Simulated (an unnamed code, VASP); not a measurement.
# Ag2Os (Ag-Os-Ag stack, (111) layers): VASP beside the unnamed code, part 2 of 2

Wanted: the spread between two codes on one cell, functional and k mesh. The cell is taken from a series of runs on this material, whose earlier steps may have relaxed, scaled, displaced or heated it; both programs get it as it stands.

VASP 6.6.1 and the unnamed code.

So far: The structure; the unnamed code: zone-centre phonons, PBE.

### Step 3. VASP: zone-centre phonons, PBE

Level of this step: PBE; plane waves and PAW (Ag, Os) (VASP).

The same cell, functional, mesh and smearing now go to VASP, with its own data sets.

Lines of VASP's logs that name or quote its potential files are left out.

INCAR reads:

```
SYSTEM = Ag2Os
PREC = Accurate
ENCUT = 600
EDIFF = 1E-08
NELM = 120
ISMEAR = 1
SIGMA = 0.2
LREAL = .FALSE.
ALGO = Normal
GGA = PE
NBANDS = 21
LASPH = .TRUE.
LORBIT = 11
LWAVE = .FALSE.
LCHARG = .FALSE.
ISIF = 2
IBRION = 8
GGA_COMPAT = .FALSE.
NELMDL = -8
KPAR = 2
```

POSCAR reads:

```
Ag2Os
1.0
    2.7426400609      0.0000000000      0.0000000000
   -1.3713200305      2.3751959662      0.0000000000
    0.0000000000      0.0000000000     32.6490652006
Ag Os
2 1
Direct
    1.0000000000      0.0000000000      0.1609410931
    0.6666666666      0.3333333334      0.3114929537
    0.3333333333      0.6666666667      0.2362170234
```

KPOINTS reads:

```
Automatic mesh
0
Gamma
6 6 1
0 0 0
```

The projector-augmented-wave data sets are Ag and Os (PBE family, release 64).

Launch:

```bash
mpirun -np 2 vasp_std
```

Numbers of over 12 decimals in the logs are rounded to 6 here.

Output:

```text
[banner, memory and clock lines left out]
running    2 mpi-ranks, on    1 nodes
 distrk:  each k-point on    1 cores,    2 groups
 distr:  one band on    1 cores,    1 groups

 POSCAR found type information on POSCAR AgOs
 POSCAR found :  2 types and       3 ions
 LDA part: xc-table for (Slater+PW92), standard interpolation
 POSCAR, INCAR and KPOINTS ok, starting setup
 FFT: planning ... GRIDC
 FFT: planning ... GRID_SOFT
 FFT: planning ... GRID
 WAVECAR not read
 entering main loop
       N       E                     dE             d eps       ncg     rms          rms(c)
DAV:   1     0.199213558392E+03    0.19921E+03   -0.12709E+04   294   0.126E+03
DAV:   2    -0.400452813350E+01   -0.20322E+03   -0.19157E+03   380   0.271E+02
DAV:   3    -0.153128835939E+02   -0.11308E+02   -0.10709E+02   378   0.617E+01
DAV:   4    -0.156129292897E+02   -0.30005E+00   -0.29961E+00   332   0.106E+01
DAV:   5    -0.156186911244E+02   -0.57618E-02   -0.57594E-02   416   0.131E+00
DAV:   6    -0.156187701008E+02   -0.78976E-04   -0.78966E-04   369   0.146E-01
DAV:   7    -0.156187727957E+02   -0.26949E-05   -0.26949E-05   393   0.238E-02
DAV:   8    -0.156187729166E+02   -0.12090E-06   -0.12071E-06   382   0.446E-03    0.137E+01
DAV:   9    -0.145978513270E+02    0.10209E+01   -0.25123E+00   332   0.152E+01    0.747E+00
DAV:  10    -0.144640622346E+02    0.13379E+00   -0.53065E-01   351   0.553E+00    0.178E+00
DAV:  11    -0.144536040705E+02    0.10458E-01   -0.10377E-01   387   0.534E+00    0.113E+00
DAV:  12    -0.144398578639E+02    0.13746E-01   -0.25842E-02   362   0.226E+00    0.333E-01
DAV:  13    -0.144394622684E+02    0.39560E-03   -0.10548E-02   346   0.115E+00    0.145E-01
DAV:  14    -0.144389635126E+02    0.49876E-03   -0.40647E-03   358   0.895E-01    0.505E-02
[...]
DAV:  23    -0.144390661608E+02   -0.13298E-05   -0.28691E-08   286   0.739E-04    0.274E-04
DAV:  24    -0.144390674740E+02   -0.13132E-05   -0.24726E-08   235   0.904E-04    0.164E-04
DAV:  25    -0.144390676724E+02   -0.19838E-06   -0.25588E-09   228   0.376E-04    0.869E-05
DAV:  26    -0.144390678138E+02   -0.14136E-06   -0.92761E-10   195   0.153E-04    0.765E-05
DAV:  27    -0.144390678917E+02   -0.77899E-07   -0.11012E-09   203   0.128E-04    0.655E-05
DAV:  28    -0.144390679213E+02   -0.29669E-07   -0.11270E-10   207   0.897E-05    0.164E-05
DAV:  29    -0.144390679501E+02   -0.28724E-07   -0.61417E-12   202   0.436E-05    0.389E-05
DAV:  30    -0.144390679594E+02   -0.93510E-08    0.69072E-11   202   0.494E-05
   1 F= -.14439068E+02 E0= -.14442979E+02  d E =0.117325E-01
 Linear response reoptimize wavefunctions to high precision
DAV:   1    -0.144390679675E+02   -0.80458E-08    0.82051E-11   197   0.330E-05
DAV:   2    -0.144390679675E+02   -0.87311E-10    0.99088E-11   192   0.156E-05
 Linear response DOF=           4
 Linear response progress:
  Degree of freedom:   1/  4
       N       E                     dE             d eps       ncg     rms          rms(c)
RMM:   1    -0.283437834822E+00   -0.28344E+00   -0.19631E-01  1414   0.346E+00
RMM:   2    -0.282829140780E+00    0.60869E-03   -0.17079E-03  1262   0.342E-01    0.697E-02
RMM:   3    -0.282303925095E+00    0.52522E-03   -0.13429E-04  1263   0.752E-02    0.373E-02
RMM:   4    -0.281825118067E+00    0.47881E-03   -0.22837E-04  1297   0.880E-02    0.715E-03
RMM:   5    -0.281768757108E+00    0.56361E-04   -0.46468E-06  1317   0.155E-02    0.309E-03
RMM:   6    -0.281689151628E+00    0.79605E-04   -0.96811E-07  1342   0.579E-03    0.509E-04
RMM:   7    -0.281688019919E+00    0.11317E-05   -0.16592E-08  1393   0.932E-04    0.384E-04
RMM:   8    -0.281684827997E+00    0.31919E-05   -0.12307E-08  1374   0.530E-04    0.694E-05
RMM:   9    -0.281682847356E+00    0.19806E-05   -0.83295E-09  1404   0.119E-04    0.161E-05
RMM:  10    -0.281682814342E+00    0.33015E-07   -0.47651E-09  1384   0.213E-05    0.105E-05
RMM:  11    -0.281682946875E+00   -0.13253E-06    0.15040E-10  1377   0.130E-05    0.251E-06
RMM:  12    -0.281682967103E+00   -0.20228E-07   -0.23443E-09  1340   0.479E-06    0.100E-06
RMM:  13    -0.281682975445E+00   -0.83426E-08   -0.24669E-10  1118   0.328E-06    0.220E-07
 first order change of Fermi-energy   0.58959E-04
 force on displaced ion       1 direction 1 :  -0.728   0.000   0.000
 Linear response progress:
  Degree of freedom:   2/  4
       N       E                     dE             d eps       ncg     rms          rms(c)
RMM:   1    -0.350540521398E+00   -0.35054E+00   -0.20916E-01   521   0.360E+00
RMM:   2    -0.349602832540E+00    0.93769E-03   -0.23854E-03   443   0.394E-01    0.140E-01
RMM:   3    -0.349702046113E+00   -0.99214E-04   -0.33365E-04   476   0.113E-01    0.123E-01
RMM:   4    -0.349563777594E+00    0.13827E-03   -0.23691E-04   481   0.779E-02    0.713E-02
RMM:   5    -0.349671255551E+00   -0.10748E-03   -0.13713E-04   492   0.663E-02    0.209E-02
RMM:   6    -0.349610547850E+00    0.60708E-04   -0.14678E-05   473   0.204E-02    0.551E-03
RMM:   7    -0.349579049012E+00    0.31499E-04   -0.12496E-06   470   0.644E-03    0.242E-03
RMM:   8    -0.349552711035E+00    0.26338E-04   -0.39415E-07   467   0.311E-03    0.671E-04
RMM:   9    -0.349542821603E+00    0.98894E-05   -0.25890E-08   485   0.952E-04    0.173E-04
RMM:  10    -0.349542030919E+00    0.79068E-06   -0.75785E-09   491   0.212E-04    0.958E-05
RMM:  11    -0.349542232540E+00   -0.20162E-06   -0.91377E-09   503   0.242E-04    0.526E-05
RMM:  12    -0.349543069268E+00   -0.83673E-06   -0.38347E-09   507   0.109E-04    0.395E-05
RMM:  13    -0.349543679494E+00   -0.61023E-06   -0.33500E-09   512   0.119E-04    0.139E-05
RMM:  14    -0.349543941468E+00   -0.26197E-06   -0.14699E-08   515   0.415E-05    0.101E-05
RMM:  15    -0.349543978559E+00   -0.37091E-07   -0.33310E-08   523   0.414E-05    0.553E-06
RMM:  16    -0.349543985121E+00   -0.65621E-08   -0.41408E-08   492   0.154E-05    0.280E-06
 first order change of Fermi-energy   0.47405E+00
 force on displaced ion       1 direction 3 :  -0.000  -0.000  -3.530
 Linear response progress:
  Degree of freedom:   3/  4
       N       E                     dE             d eps       ncg     rms          rms(c)
RMM:   1    -0.192139205246E+00   -0.19214E+00   -0.10496E-01   936   0.191E+00
RMM:   2    -0.191022067188E+00    0.11171E-02   -0.12773E-03   808   0.251E-01    0.139E-01
RMM:   3    -0.189634680513E+00    0.13874E-02   -0.47544E-04   799   0.109E-01    0.761E-02
RMM:   4    -0.188669200692E+00    0.96548E-03   -0.68625E-04   814   0.131E-01    0.820E-03
RMM:   5    -0.188653320231E+00    0.15880E-04   -0.69163E-06   846   0.163E-02    0.158E-03
RMM:   6    -0.188636766670E+00    0.16554E-04   -0.37095E-07   850   0.268E-03    0.554E-04
RMM:   7    -0.188631544209E+00    0.52225E-05   -0.17392E-09   884   0.574E-04    0.193E-04
RMM:   8    -0.188629570004E+00    0.19742E-05   -0.18228E-08   902   0.206E-04    0.393E-05
RMM:   9    -0.188629227194E+00    0.34281E-06   -0.15980E-08   888   0.668E-05    0.113E-05
RMM:  10    -0.188629281167E+00   -0.53972E-07   -0.76426E-09   915   0.220E-05    0.212E-06
RMM:  11    -0.188629288103E+00   -0.69367E-08   -0.31580E-09   839   0.458E-06    0.153E-06
 first order change of Fermi-energy   0.97015E-04
 force on displaced ion       3 direction 1 :  -1.435   0.000   0.000
 Linear response progress:
  Degree of freedom:   4/  4
       N       E                     dE             d eps       ncg     rms          rms(c)
RMM:   1    -0.290367973295E+00   -0.29037E+00   -0.12012E-01   567   0.207E+00
RMM:   2    -0.285267097380E+00    0.51009E-02   -0.22104E-03   447   0.346E-01    0.179E-01
RMM:   3    -0.285553164359E+00   -0.28607E-03   -0.95506E-04   479   0.164E-01    0.181E-01
RMM:   4    -0.285036824575E+00    0.51634E-03   -0.30756E-04   480   0.773E-02    0.888E-02
RMM:   5    -0.285199569514E+00   -0.16274E-03   -0.20104E-04   467   0.838E-02    0.117E-02
RMM:   6    -0.285191029771E+00    0.85397E-05   -0.37826E-06   482   0.106E-02    0.336E-03
RMM:   7    -0.285173286057E+00    0.17744E-04   -0.28463E-06   472   0.526E-03    0.565E-04
RMM:   8    -0.285168439171E+00    0.48469E-05   -0.55290E-07   493   0.839E-04    0.245E-04
RMM:   9    -0.285165116514E+00    0.33227E-05   -0.12487E-07   490   0.283E-04    0.787E-05
RMM:  10    -0.285164285938E+00    0.83058E-06    0.25720E-08   492   0.112E-04    0.343E-05
RMM:  11    -0.285164212824E+00    0.73114E-07   -0.99788E-09   505   0.461E-05    0.230E-05
RMM:  12    -0.285164262884E+00   -0.50060E-07    0.84361E-09   516   0.872E-05    0.121E-05
RMM:  13    -0.285164257531E+00    0.53530E-08    0.14079E-08   512   0.348E-05    0.479E-06
 first order change of Fermi-energy   0.29527E-02
 force on displaced ion       3 direction 3 :   0.000  -0.000  -5.872
 Linear response finished
```

OUTCAR, selected parts (step 3):

```text
ion  position               nearest neighbor table
   1  0.000  0.000  0.161-   3 2.92   3 2.92   3 2.92
   2  0.667  0.333  0.311-   3 2.92   3 2.92   3 2.92
   3  0.333  0.667  0.236-   2 2.92   1 2.92   2 2.92   1 2.92   2 2.92   1 2.92

  LATTYP: Found a hexagonal cell.
 ALAT       =     2.7426400609
 C/A-ratio  =    11.9042471763

 Subroutine GETGRP returns: Found 12 space group operations
 (whereof  6 operations were pure point group operations)

The static configuration has the point symmetry C_3v.
 The point group associated with its full space group is D_3d.

 Found      7 irreducible k-points:

   k-points           NKPTS =      7   k-points in BZ     NKDIM =      7   number of bands    NBANDS=     21

   dimension x,y,z NGX =    24 NGY =   24 NGZ =  270
   dimension x,y,z NGXF=    48 NGYF=   48 NGZF=  540

   ENCUT  =  600.0 eV  44.10 Ry    6.64 a.u.   5.48  5.48 65.21*2*pi/ulx,y,z

   NELECT =      30.0000    total number of electrons

 k-points in reciprocal lattice and weights: Automatic mesh
   0.00000000  0.00000000  0.00000000       0.028
   0.16666667 -0.00000000  0.00000000       0.167
   0.33333333  0.00000000  0.00000000       0.167
   0.50000000  0.00000000  0.00000000       0.083
   0.16666667  0.16666667  0.00000000       0.167
   0.33333333  0.16666667  0.00000000       0.333
   0.33333333  0.33333333  0.00000000       0.056

 average (electrostatic) potential at core
       1 -80.7007       2 -80.7007       3 -54.0064

  Total       -0.1968670     -0.1968670     -0.0866372      0.0000000      0.0000000     -0.0000000
  in kB       -1.4830116     -1.4830116     -0.6526432      0.0000000      0.0000000     -0.0000000
  external PRESSURE =      -1.2062222 kB  Pullay stress =       0.0000000 kB

  energy-cutoff  :      600.00
  volume of cell :      212.69
      direct lattice vectors                 reciprocal lattice vectors
     2.742640061  0.000000000  0.000000000     0.364612190  0.210508946  0.000000000
    -1.371320030  2.375195966  0.000000000     0.000000000  0.421017893  0.000000000
     0.000000000  0.000000000 32.649065201     0.000000000  0.000000000  0.030628748

 POSITION                                       TOTAL-FORCE (eV/Angst)
 -----------------------------------------------------------------------------------
      0.00000      0.00000      5.25458        -0.000000     -0.000000      0.012797
      1.37132      0.79173     10.16995         0.000000      0.000000     -0.012797
     -0.00000      1.58346      7.71226         0.000000      0.000000     -0.000000
 -----------------------------------------------------------------------------------
    total drift:                                0.000000     -0.000000     -0.000015

 Eigenvectors and eigenvalues of the dynamical matrix
 ----------------------------------------------------

   1 f  =    3.768125 THz    23.675826 2PiTHz  125.691114 cm-1    15.583705 meV
             X         Y         Z           dx          dy          dz
      0.000000  0.000000  5.254576    -0.000000   -0.000000    0.484020
      1.371320  0.791732 10.169954    -0.000000   -0.000000    0.484020
     -0.000000  1.583464  7.712265     0.000000    0.000000   -0.729005

   2 f  =    3.056743 THz    19.206084 2PiTHz  101.961976 cm-1    12.641668 meV
             X         Y         Z           dx          dy          dz
      0.000000  0.000000  5.254576     0.000000    0.000000    0.707107
      1.371320  0.791732 10.169954     0.000000    0.000000   -0.707107
     -0.000000  1.583464  7.712265     0.000000    0.000000   -0.000000

   3 f  =    1.860663 THz    11.690890 2PiTHz   62.065037 cm-1     7.695080 meV
             X         Y         Z           dx          dy          dz
      0.000000  0.000000  5.254576     0.258491   -0.408589    0.000000
      1.371320  0.791732 10.169954     0.258491   -0.408589    0.000000
     -0.000000  1.583464  7.712265    -0.390128    0.616664    0.000000

   4 f  =    1.860663 THz    11.690890 2PiTHz   62.065037 cm-1     7.695080 meV
             X         Y         Z           dx          dy          dz
      0.000000  0.000000  5.254576    -0.408589   -0.258491    0.000000
      1.371320  0.791732 10.169954    -0.408589   -0.258491    0.000000
     -0.000000  1.583464  7.712265     0.616664    0.390128    0.000000

   5 f  =    1.295719 THz     8.141245 2PiTHz   43.220547 cm-1     5.358662 meV
             X         Y         Z           dx          dy          dz
      0.000000  0.000000  5.254576     0.378048   -0.597562   -0.000000
      1.371320  0.791732 10.169954    -0.378048    0.597562    0.000000
     -0.000000  1.583464  7.712265     0.000000   -0.000000   -0.000000

   6 f  =    1.295719 THz     8.141245 2PiTHz   43.220547 cm-1     5.358662 meV
             X         Y         Z           dx          dy          dz
      0.000000  0.000000  5.254576    -0.597562   -0.378048    0.000000
      1.371320  0.791732 10.169954     0.597562    0.378048   -0.000000
     -0.000000  1.583464  7.712265    -0.000000    0.000000    0.000000

   7 f/i=    0.000018 THz     0.000112 2PiTHz    0.000593 cm-1     0.000074 meV
             X         Y         Z           dx          dy          dz
      0.000000  0.000000  5.254576     0.000000    0.000000    0.515484
      1.371320  0.791732 10.169954     0.000000    0.000000    0.515484
     -0.000000  1.583464  7.712265     0.000000    0.000000    0.684508

   8 f/i=    0.001903 THz     0.011957 2PiTHz    0.063476 cm-1     0.007870 meV
             X         Y         Z           dx          dy          dz
      0.000000  0.000000  5.254576     0.461712   -0.230345    0.000000
      1.371320  0.791732 10.169954     0.461712   -0.230345    0.000000
     -0.000000  1.583464  7.712265     0.611843   -0.305244    0.000000

   9 f/i=    0.001903 THz     0.011957 2PiTHz    0.063476 cm-1     0.007870 meV
             X         Y         Z           dx          dy          dz
      0.000000  0.000000  5.254576     0.230345    0.461712   -0.000000
      1.371320  0.791732 10.169954     0.230345    0.461712   -0.000000
     -0.000000  1.583464  7.712265     0.305244    0.611843   -0.000000

 ELASTIC MODULI CONTR FROM IONIC RELAXATION (kBar)
 Direction    XX          YY          ZZ          XY          YZ          ZX
 --------------------------------------------------------------------------------
 XX         -78.1269    -55.6894   -158.3063      0.0000     16.6817     -0.0000
 YY         -55.6894    -78.1269   -158.3063      0.0000    -16.6817      0.0000
 ZZ        -158.3063   -158.3063   -374.5566      0.0000      0.0000     -0.0000
 XY           0.0000      0.0000      0.0000    -11.2187      0.0000     19.6386
 YZ          16.6817    -16.6817      0.0000      0.0000    -24.8047      0.0000
 ZX          -0.0000      0.0000     -0.0000     19.6386      0.0000    -34.3778
 --------------------------------------------------------------------------------
```

### Step 4. Comparison

Known differences besides the potentials themselves: the unnamed code cuts the interaction across the vacuum, VASP repeats the sheet without a dipole correction; VASP's run holds the zone centre alone; the data sets hold 54 valence electrons in the unnamed code (on its PAW soft_1 files) and 30 in VASP; the cutoff is 420 eV in the unnamed code and 600 eV in VASP. Total energies have different zeros and are not compared.

Both answers:

```
                  quantity  unnamed  VASP  difference
optical mode 1 to 2 (cm⁻¹)    44.0   43.2        +0.8
optical mode 3 to 4 (cm⁻¹)    62.5   62.1     +0.75 %
     optical mode 5 (cm⁻¹)   102.5  102.0     +0.54 %
     optical mode 6 (cm⁻¹)   126.5  125.7     +0.65 %
```

Modes are paired by rising frequency, not by their patterns, so a pair may set unlike modes beside each other; they are those without the splitting of longitudinal modes. Where the cell holds vacuum, a pressure given here is an average over it and none of the material.

### Step 5. Outcome

```json
{
  "r.m.s. difference of the optical zone-centre modes, each program's sorted by frequency (zone-centre phonons, PBE)": "0.66 cm⁻¹",
  "difference in optical mode 3 to 4 (zone-centre phonons, PBE)": "+0.7 %"
}
```

**Reading.** The r.m.s. difference of the optical zone-centre modes, each program's sorted by frequency is 0.66 cm⁻¹ (zone-centre phonons, PBE). The data sets hold unlike numbers of valence electrons (54 in the unnamed code and 30 in VASP), so part of the differences may come from the potentials. Among the rows given in per cent, the largest difference of the zone-centre phonons, PBE pair is in optical mode 3 to 4, +0.7 %. Such differences can come from data sets, numerical settings and the points named under the comparisons, not from the functional's error against experiment.

[Lines on the potential files, build, host, timing and source positions are cut from VASP's logs without a mark.]

[Logs are printed without paths, hosts, clocks, repeated set-up lines and the standing remarks that a program may print on its own settings, such as how far it seeks lower states.]

[Hosts, paths, dates, database ids (printed as entryN), source tags and the programs' standing remarks are cut or masked in the printed files.]

[VASP runs that did not converge can be left out without a line of their own.]
